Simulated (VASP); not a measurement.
Input:

```
TbTe
1.0
    0.00000     3.04427     3.04427
    3.04427     0.00000     3.04427
    3.04427     3.04427     0.00000
Tb Te
1 1
Direct
  0.00000   0.00000   0.00000
  0.50000   0.50000   0.50000
```

All values below come from PBEsol GGA, VASP's PBE PAW potentials (set 64) (plane waves; VASP). Run with 480 eV cut-off, 10×10×10 Γ-centred mesh, first-order Methfessel-Paxton smearing of 0.10 eV, potentials Tb_3 Te.

The 4f electrons are frozen in the core of the lanthanide potential, so 4f levels, which can set the real gap, and their magnetism are missing.

Each relaxation starts from this primitive cell; other phases were not tried. The relaxed lattice parameters are those of the conventional cubic cell.

**Question.** The cell is relaxed at 1 GPa. What happens?

**Answer.** The volume per atom goes from 28.21 to 27.82 Å³ (-1.4 %), and the cell becomes a = 6.060 Å, b = 6.060 Å, c = 6.060 Å, α = 90.00°, β = 90.00°, γ = 90.00°, space group Fm-3m.

**Question.** The cell is relaxed at 30 GPa. What happens?

**Answer.** The volume per atom goes from 28.21 to 22.03 Å³ (-21.9 %), and the cell becomes a = 5.606 Å, b = 5.606 Å, c = 5.606 Å, α = 90.00°, β = 90.00°, γ = 90.00°, space group Fm-3m.

Failed runs are left out, and for metals the shear rows, which the mesh's noise covers.

The structure comes from a computed database's TbTe entry (Fm-3m); how it stands against other phases isn't given here. The electron count is odd and the run is not spin-polarised, which forces a metal.
